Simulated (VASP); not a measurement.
All values below come from optB86b-vdW, VASP's PBE PAW potentials (set 64) (plane waves; VASP).

VASP input:

**INCAR**
```
# general
SYSTEM   = Pt3Ti
PREC     = Accurate
ENCUT    = 520   # plane-wave cut-off (eV)
LREAL    = .FALSE.   # projection in real space or not
LASPH    = .TRUE.

# electronic loop
EDIFF    = 1E-6   # SCF stop (eV)
NELM     = 100   # most electronic steps
ALGO     = Normal   # blocked Davidson
LMAXMIX  = 6

# smearing
ISMEAR   = 1
SIGMA    = 0.1

# functional
GGA      = MK
LUSE_VDW = .TRUE.
AGGAC    = 0.0
PARAM1   = 0.1234
PARAM2   = 1.0

# ions
IBRION   = 2
NSW      = 60
ISIF     = 3   # ions, shape and volume
EDIFFG   = -0.02   # ionic stop

# output
LWAVE    = .FALSE.
LCHARG   = .FALSE.
```

**KPOINTS**
```
Automatic mesh
0
Gamma
7 7 7
0 0 0
```

POSCAR:
```
Pt3Ti
1
    3.8984325567     0.0000000000     0.0000000000
   -0.0000000000     3.8984325567     0.0000000000
   -0.0000000000     0.0000000000     3.8984325567
Ti Pt
1 3
Direct
  0.0000000000   0.0000000000   0.0000000000
  0.0000000000   0.5000000000   0.5000000000
  0.5000000000   0.0000000000   0.5000000000
  0.5000000000   0.5000000000   0.0000000000
```

POTCAR, in this order: Ti_sv Pt (PBE.64 set). Program: vasp_std.

Output of the run:

OSZICAR:
```
       N       E                     dE             d eps       ncg     rms          rms(c)
DAV:   1     0.394116012675E+03    0.39412E+03   -0.21467E+04  1000   0.181E+03
DAV:   2     0.100670925843E+02   -0.38405E+03   -0.37729E+03  1088   0.449E+02
DAV:   3    -0.220918007262E+02   -0.32159E+02   -0.30649E+02  1510   0.110E+02
DAV:   4    -0.230327856741E+02   -0.94098E+00   -0.93707E+00  1142   0.201E+01
DAV:   5    -0.230674087050E+02   -0.34623E-01   -0.34592E-01  1436   0.386E+00    0.227E+01
DAV:   6    -0.213006624721E+02    0.17667E+01   -0.21304E+01  1416   0.330E+01    0.141E+01
DAV:   7    -0.208945769110E+02    0.40609E+00   -0.28995E+01  1438   0.331E+01    0.105E+01
DAV:   8    -0.201156300637E+02    0.77895E+00   -0.16640E+00  1422   0.101E+01    0.464E+00
DAV:   9    -0.200138713410E+02    0.10176E+00   -0.19585E+00  1498   0.767E+00    0.223E+00
DAV:  10    -0.199631300945E+02    0.50741E-01   -0.30937E-01  1433   0.383E+00    0.344E-01
DAV:  11    -0.199652818527E+02   -0.21518E-02   -0.49298E-03  1306   0.554E-01    0.491E-01
DAV:  12    -0.199633559845E+02    0.19259E-02   -0.12988E-02  1504   0.691E-01    0.111E-01
DAV:  13    -0.199633234551E+02    0.32529E-04   -0.19699E-04  1116   0.103E-01    0.661E-02
DAV:  14    -0.199633217007E+02    0.17544E-05   -0.40111E-05  1322   0.474E-02    0.555E-02
DAV:  15    -0.199632977577E+02    0.23943E-04   -0.11338E-04  1461   0.708E-02    0.679E-03
DAV:  16    -0.199632980540E+02   -0.29634E-06   -0.21673E-06   921   0.101E-02
   1 F= -.19963298E+02 E0= -.19962946E+02  d E =-.199633E+02
       N       E                     dE             d eps       ncg     rms          rms(c)
DAV:   1    -0.222394965319E+02   -0.22762E+01   -0.58231E+01  1080   0.716E+01    0.109E+01
DAV:   2    -0.199486521372E+02    0.22908E+01   -0.84646E+00  1066   0.230E+01    0.536E+00
DAV:   3    -0.200488638398E+02   -0.10021E+00   -0.39139E+00  1450   0.130E+01    0.369E+00
DAV:   4    -0.198234606376E+02    0.22540E+00   -0.14416E+00  1416   0.723E+00    0.200E+00
DAV:   5    -0.198475750056E+02   -0.24114E-01   -0.59819E-02  1368   0.143E+00    0.790E-01
DAV:   6    -0.198601107787E+02   -0.12536E-01   -0.58384E-02  1448   0.804E-01    0.278E-01
DAV:   7    -0.198601917681E+02   -0.80989E-04   -0.51162E-03  1462   0.481E-01    0.283E-01
DAV:   8    -0.198595763211E+02    0.61545E-03   -0.22779E-03  1465   0.287E-01    0.344E-02
DAV:   9    -0.198595788342E+02   -0.25132E-05   -0.21582E-04  1220   0.859E-02    0.159E-02
DAV:  10    -0.198595778099E+02    0.10244E-05   -0.15927E-05  1342   0.232E-02    0.578E-03
DAV:  11    -0.198595775386E+02    0.27130E-06   -0.12340E-06   635   0.953E-03
   2 F= -.19859578E+02 E0= -.19859970E+02  d E =0.103721E+00
       N       E                     dE             d eps       ncg     rms          rms(c)
DAV:   1    -0.211835506060E+02   -0.13240E+01   -0.28978E+01  1072   0.488E+01    0.818E+00
DAV:   2    -0.201083165281E+02    0.10752E+01   -0.45155E+00  1129   0.154E+01    0.369E+00
DAV:   3    -0.202208570317E+02   -0.11254E+00   -0.35662E+00  1510   0.114E+01    0.484E+00
DAV:   4    -0.199764802355E+02    0.24438E+00   -0.23941E+00  1418   0.838E+00    0.123E+00
DAV:   5    -0.199765029769E+02   -0.22741E-04   -0.59541E-02  1407   0.156E+00    0.459E-01
DAV:   6    -0.199844640441E+02   -0.79611E-02   -0.25766E-02  1441   0.548E-01    0.389E-01
DAV:   7    -0.199847042744E+02   -0.24023E-03   -0.31604E-03  1391   0.364E-01    0.189E-01
DAV:   8    -0.199853349018E+02   -0.63063E-03   -0.72649E-04  1183   0.160E-01    0.871E-02
DAV:   9    -0.199853314850E+02    0.34168E-05   -0.24260E-04  1462   0.830E-02    0.527E-02
DAV:  10    -0.199853301265E+02    0.13585E-05   -0.72492E-05  1427   0.650E-02    0.783E-03
DAV:  11    -0.199853294556E+02    0.67096E-06   -0.21543E-06   906   0.967E-03
   3 F= -.19985329E+02 E0= -.19985157E+02  d E =-.220314E-01
```

File OUTCAR:
```
------------------------ aborting loop because EDIFF is reached ----------------------------------------
  FORCE on cell =-STRESS in cart. coord.  units (eV):
  Direction    XX          YY          ZZ          XY          YZ          ZX
  --------------------------------------------------------------------------------------
  Total       -0.0374248     -0.0374248     -0.0374248      0.0000000      0.0000000     -0.0000000
  in kB       -0.9902900     -0.9902900     -0.9902900      0.0000000      0.0000000     -0.0000000
  external PRESSURE =      -0.9902900 kB  Pullay stress =       0.0000000 kB
  volume of cell :       60.55
      direct lattice vectors                 reciprocal lattice vectors
     3.926773039 -0.000000000  0.000000000     0.254662032 -0.000000000  0.000000000
     0.000000000  3.926773039  0.000000000     0.000000000  0.254662032  0.000000000
    -0.000000000 -0.000000000  3.926773039    -0.000000000 -0.000000000  0.254662032
 POSITION                                       TOTAL-FORCE (eV/Angst)
 -----------------------------------------------------------------------------------
      0.00000      0.00000      0.00000        -0.000000     -0.000000      0.000000
     -0.00000      1.96339      1.96339         0.000000     -0.000000      0.000000
      1.96339     -0.00000      1.96339        -0.000000      0.000000      0.000000
      1.96339      1.96339      0.00000        -0.000000      0.000000      0.000000
 -----------------------------------------------------------------------------------
    total drift:                                0.000000      0.000000     -0.000000
  FREE ENERGIE OF THE ION-ELECTRON SYSTEM (eV)
  ---------------------------------------------------
  free  energy   TOTEN  =       -19.9853294556 eV

  energy  without entropy=      -19.9848131268  energy(sigma->0) =      -19.98515735

 reached required accuracy - stopping structural energy minimisation
```
(Selected blocks of OUTCAR.)

File CONTCAR:
```
Pt3Ti
   1.00000000000000
     3.9267730391734359   -0.0000000000000000    0.0000000000000000
     0.0000000000000000    3.9267730391734359    0.0000000000000000
    -0.0000000000000000   -0.0000000000000000    3.9267730391734359
  Ti              Pt
     1     3
Direct
     0.0000000000000000    0.0000000000000000    0.0000000000000000
     0.0000000000000000    0.5000000000000000    0.5000000000000000
     0.5000000000000000    0.0000000000000000    0.5000000000000000
     0.5000000000000000    0.5000000000000000    0.0000000000000000
```

Energy and stress use the plane-wave basis of the starting cell.

The compound is Pt3Ti in the L1_2 structure. This run relaxes it. Symmetry was kept, so distortions that lower it aren't found. The starting cell isn't relaxed at this level: it's compressed, at a pressure of about 5.6 GPa.
